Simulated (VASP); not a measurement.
# V10Si in VASP: a series of runs

Runs on V10Si. Level: PBE. Tasks: relaxation of the atoms, single point.

All numbers are computed with VASP 6.6.1; they aren't measurements. Logs are shortened: lines on timing, memory, paths and dates and some standing lists are left out, and cuts for length are marked.

### Step 1. The cell of the first run

The cell holds a slab with vacuum, 22 atoms: a = 6.040 Å, b = 6.040 Å, c = 26.548 Å, α = 90.00°, β = 90.00°, γ = 90.00°.

### Step 2. Relaxation of the atoms, PBE

The input, INCAR:

```
SYSTEM = V10Si
PREC = Accurate
ENCUT = 520
EDIFF = 1E-6
ISMEAR = -1
SIGMA = 0.1
LREAL = Auto
LASPH = .True.
NELM = 100
ALGO = Normal
ISIF = 2
LWAVE = .False.
LCHARG = .False.
LDIPOL = .True.
IDIPOL = 3
DIPOL = 0.5 0.5 0.469
GGA = PE
IBRION = 2
NSW = 80
EDIFFG = -0.02
KPAR = 8
```

The input, KPOINTS:

```
regular mesh
0
Gamma
  5 5 1
  0 0 0
```

The input, POSCAR:

```
V10Si
1.0
    6.0400000000      0.0000000000      0.0000000000
    0.0000000000      6.0400000000      0.0000000000
    0.0000000000      0.0000000000     26.5476224253
V Si
20 2
Selective dynamics
Direct
    0.0000000000      0.0000000000      0.3390134098  F F F
    0.2500000000      0.2500000000      0.3958923264  F F F
    0.0000000000      0.0000000000      0.4510953671  T T T
    0.2500000000      0.2500000000      0.5085672970  T T T
    0.0000000000      0.0000000000      0.5565704600  T T T
    0.0000000000      0.5000000000      0.3390134098  F F F
    0.2500000000      0.7500000000      0.3958923264  F F F
    0.0000000000      0.5000000000      0.4510953671  T T T
    0.2500000000      0.7500000000      0.5085672970  T T T
    0.0000000000      0.5000000000      0.5565704600  T T T
    0.5000000000      0.0000000000      0.3390134098  F F F
    0.7500000000      0.2500000000      0.3958923264  F F F
    0.5000000000      0.0000000000      0.4510953671  T T T
    0.7500000000      0.2500000000      0.5085672970  T T T
    0.5000000000      0.0000000000      0.5565704600  T T T
    0.5000000000      0.5000000000      0.3390134098  F F F
    0.7500000000      0.7500000000      0.3958923264  F F F
    0.5000000000      0.5000000000      0.4510953671  T T T
    0.7500000000      0.7500000000      0.5085672970  T T T
    0.5000000000      0.5000000000      0.5565704600  T T T
    0.0000000000      0.0000000000      0.6609865902  T T T
    0.5000000000      0.5000000000      0.6609865902  T T T
```

Potentials or basis: VASP PAW PBE potentials, release 64 (V_sv, Si).

Launch:

```
> cat potpaw_PBE.64/V_sv/POTCAR potpaw_PBE.64/Si/POTCAR > POTCAR
> mpirun -np 8 vasp_std > vasp.out
```

OUTCAR:

```text
SYSTEM = V10Si
   PREC = Accurate
   ENCUT = 520
   EDIFF = 1E-6
   ISMEAR = -1
   LREAL = Auto
   LASPH = .True.
   NELM = 100
   ISIF = 2
   GGA = PE
   IBRION = 2
   NSW = 80
   EDIFFG = -0.02

 ion  position               nearest neighbor table
   1  0.000  0.000  0.339-   2 2.62   7 2.62  12 2.62  17 2.62
   2  0.250  0.250  0.396-   3 2.59   8 2.59  13 2.59  18 2.59  11 2.62   6 2.62  16 2.62   1 2.62

   3  0.000  0.000  0.451-   2 2.59   7 2.59  12 2.59  17 2.59   4 2.62  14 2.62   9 2.62  19 2.62
                             5 2.80
   4  0.250  0.250  0.509-   5 2.49  10 2.49  15 2.49  20 2.49  13 2.62   8 2.62  18 2.62   3 2.62

   5  0.000  0.000  0.557-   4 2.49   9 2.49  14 2.49  19 2.49  21 2.77   3 2.80
   6  0.000  0.500  0.339-   2 2.62   7 2.62  12 2.62  17 2.62
   7  0.250  0.750  0.396-   3 2.59   8 2.59  13 2.59  18 2.59  11 2.62   6 2.62  16 2.62   1 2.62

   8  0.000  0.500  0.451-   2 2.59   7 2.59  12 2.59  17 2.59   4 2.62  14 2.62   9 2.62  19 2.62
                            10 2.80
   9  0.250  0.750  0.509-   5 2.49  10 2.49  15 2.49  20 2.49  13 2.62   8 2.62  18 2.62   3 2.62

  10  0.000  0.500  0.557-   4 2.49   9 2.49  14 2.49  19 2.49   8 2.80
  11  0.500  0.000  0.339-   2 2.62   7 2.62  12 2.62  17 2.62
  12  0.750  0.250  0.396-   3 2.59   8 2.59  13 2.59  18 2.59  11 2.62   6 2.62  16 2.62   1 2.62

  13  0.500  0.000  0.451-   2 2.59   7 2.59  12 2.59  17 2.59   4 2.62  14 2.62   9 2.62  19 2.62
                            15 2.80
  14  0.750  0.250  0.509-   5 2.49  10 2.49  15 2.49  20 2.49  13 2.62   8 2.62  18 2.62   3 2.62

  15  0.500  0.000  0.557-   4 2.49   9 2.49  14 2.49  19 2.49  13 2.80
  16  0.500  0.500  0.339-   2 2.62   7 2.62  12 2.62  17 2.62
  17  0.750  0.750  0.396-   3 2.59   8 2.59  13 2.59  18 2.59  11 2.62   6 2.62  16 2.62   1 2.62

  18  0.500  0.500  0.451-   2 2.59   7 2.59  12 2.59  17 2.59   4 2.62  14 2.62   9 2.62  19 2.62
                            20 2.80
  19  0.750  0.750  0.509-   5 2.49  10 2.49  15 2.49  20 2.49  13 2.62   8 2.62  18 2.62   3 2.62

  20  0.500  0.500  0.557-   4 2.49   9 2.49  14 2.49  19 2.49  22 2.77  18 2.80
  21  0.000  0.000  0.661-   5 2.77
  22  0.500  0.500  0.661-  20 2.77

  LATTYP: Found a simple tetragonal cell.
 ALAT       =     6.0400000000
 C/A-ratio  =     4.3953017260

  Lattice vectors:

 A1 = (   6.0400000000,   0.0000000000,   0.0000000000)
 A2 = (   0.0000000000,   6.0400000000,   0.0000000000)
 A3 = (   0.0000000000,   0.0000000000,  26.5476224253)

Analysis of symmetry for initial positions (statically):
=====================================================================
 Subroutine PRICEL returns following result:

  LATTYP: Found a simple tetragonal cell.
 ALAT       =     4.2709249584
 C/A-ratio  =     6.2158953117
[... 197 lines left out ...]
 non-spin polarized calculation
  energy-cutoff  :      520.00
  volume of cell :      968.50
 maximum number of plane-waves:     26104
 NGX is ok and might be reduce to    48
   NGX = 23   NGY = 23   NGZ = 99

 dipolmoment           0.000000      0.000000     -0.044588 electrons x Angstroem

--------------------------------------- Ionic step        1  -------------------------------------------

 number of electron     267.9999953 magnetization

 Free energy of the ion-electron system (eV)
  ---------------------------------------------------
  ext. energy  EPLUGINS =         0.00000000
  ---------------------------------------------------
  free energy    TOTEN  =      -175.41359504 eV

  energy without entropy =     -174.32243398  energy(sigma->0) =     -174.86801451

------------------------ aborting loop because EDIFF is reached ----------------------------------------

  FORCE on cell =-STRESS in cart. coord.  units (eV):
  Direction    XX          YY          ZZ          XY          YZ          ZX
  --------------------------------------------------------------------------------------
  -------------------------------------------------------------------------------------
  Total      -17.8179059    -17.8179059    -13.1742411      0.0000000     -0.0000000      0.0000000
  in kB      -29.4759448    -29.4759448    -21.7939866      0.0000000     -0.0000000      0.0000000
  external PRESSURE =     -26.9152921 kB  Pullay stress =       0.0000000 kB
[... 149 lines left out ...]
  FREE ENERGIE OF THE ION-ELECTRON SYSTEM (eV)
  ---------------------------------------------------
  free  energy   TOTEN  =      -176.0067001507 eV

  energy  without entropy=     -174.7363166095  energy(sigma->0) =     -175.37150838

[... ionic steps 4 to 17 ...]

--------------------------------------- Ionic step       18  -------------------------------------------

 number of electron     267.9999941 magnetization

------------------------ aborting loop because EDIFF is reached ----------------------------------------
[... 107 lines left out ...]
--------------------------------------- Ionic step       20  -------------------------------------------

 number of electron     267.9999942 magnetization

 dipolmoment           0.000000      0.000000      0.236396 electrons x Angstroem

 Free energy of the ion-electron system (eV)
  ---------------------------------------------------
  ext. energy  EPLUGINS =         0.00000000
  ---------------------------------------------------
  free energy    TOTEN  =      -176.42759384 eV

  energy without entropy =     -175.27089356  energy(sigma->0) =     -175.84924370

 E-fermi :   0.1411     XC(G=0):  -4.9722

 val. band max:        0.1359474872   @ k =   0.0000   0.0000   0.0000
 cond. band min:       0.1482897616   @ k =   0.2000   0.2000   0.0000
 fundamental gap:      0.0123422744
 Fermi energy:         0.1411410529

 k-point     1 :       0.0000    0.0000    0.0000
  band No.  band energies     occupation
      1     -64.0889      2.00000
      2     -64.0749      2.00000
      3     -64.0686      2.00000
      4     -64.0636      2.00000
      5     -64.0625      2.00000
      6     -64.0494      2.00000
[... 883 lines left out ...]
    145       0.6017      0.01979
    146       0.6354      0.01416
 [bands above 146 left out]

------------------------ aborting loop because EDIFF is reached ----------------------------------------

 vacuum level on the upper side and lower side of the slab       (xc-potential included)         0.566        -0.584

  FORCE on cell =-STRESS in cart. coord.  units (eV):
  Direction    XX          YY          ZZ          XY          YZ          ZX
  --------------------------------------------------------------------------------------
  -------------------------------------------------------------------------------------
  Total      -18.1092484    -18.1092484     -7.1592525      0.0000000      0.0000000     -0.0000000
  in kB      -29.9579091    -29.9579091    -11.8434643      0.0000000      0.0000000     -0.0000000
  external PRESSURE =     -23.9197608 kB  Pullay stress =       0.0000000 kB
[... 37 lines left out ...]
  FREE ENERGIE OF THE ION-ELECTRON SYSTEM (eV)
  ---------------------------------------------------
  free  energy   TOTEN  =      -176.4275938399 eV

  energy  without entropy=     -175.2708935628  energy(sigma->0) =     -175.84924370

 reached required accuracy - stopping structural energy minimisation

 vacuum level on the upper side and lower side of the slab         5.136         3.962
```

Wall time 75 min (8 MPI ranks of Intel Xeon 6975P-C (Granite Rapids), shared host); peak memory 1.4 GiB.

What came out:

| Property | Result |
| --- | --- |
| Free energy | -176.4276 eV |
| Energy gained by relaxing | 46.1 meV/atom |
| Ionic steps | 20 |
| Band gap on the k mesh | zero (bands 134 and 135 overlap by 0.27 eV) |

The path:
```tsv
step	energy change (eV)	largest force on free atoms (eV/Å)	pressure (GPa)
1	0.0000	1.3758	-2.69
2	-0.3381	1.2117	-2.92
3	-0.5931	0.8187	-3.14
4	-0.6012	0.5614	-3.13
5	-0.7211	0.5952	-3.13
6	-0.8647	0.9443	-3.02
7	-0.9500	0.2962	-3.03
8	-0.9582	0.1822	-3.02
9	-0.9685	0.1211	-2.98
10	-0.9819	0.2174	-2.85
11	-0.9903	0.1666	-2.79
12	-1.0067	0.1300	-2.60
13	-0.9971	0.2639	-2.23
14	-1.0099	0.1482	-2.48
15	-1.0129	0.0577	-2.43
16	-1.0129	0.0614	-2.43
17	-1.0136	0.0365	-2.41
18	-1.0138	0.0277	-2.38
19	-1.0138	0.0240	-2.39
20	-1.0140	0.0165	-2.39
```

Final structure:
```
V Si
1.0
     6.04000    0.00000    0.00000
     0.00000    6.04000    0.00000
     0.00000    0.00000   26.54762
V Si
20 2
Direct
  0.00000 0.00000 0.33901
  0.25000 0.25000 0.39589
  0.00000 0.00000 0.45101
  0.25000 0.25000 0.50824
  0.00000 0.00000 0.55201
  0.00000 0.50000 0.33901
  0.25000 0.75000 0.39589
  0.00000 0.50000 0.45115
  0.25000 0.75000 0.50824
  0.00000 0.50000 0.56389
  0.50000 0.00000 0.33901
  0.75000 0.25000 0.39589
  0.50000 0.00000 0.45115
  0.75000 0.25000 0.50824
  0.50000 0.00000 0.56389
  0.50000 0.50000 0.33901
  0.75000 0.75000 0.39589
  0.50000 0.50000 0.45101
  0.75000 0.75000 0.50824
  0.50000 0.50000 0.55201
  0.00000 0.00000 0.63998
  0.50000 0.50000 0.63998
```

Levels at points of the mesh, in eV from the Fermi level:
```
           k point  band 131  band 132  band 133  band 134  band 135  band 136
(0.00, 0.00, 0.00)     -0.01      0.16      0.16      0.21      0.23      0.23
```

(Continued in part 2 of 2.)
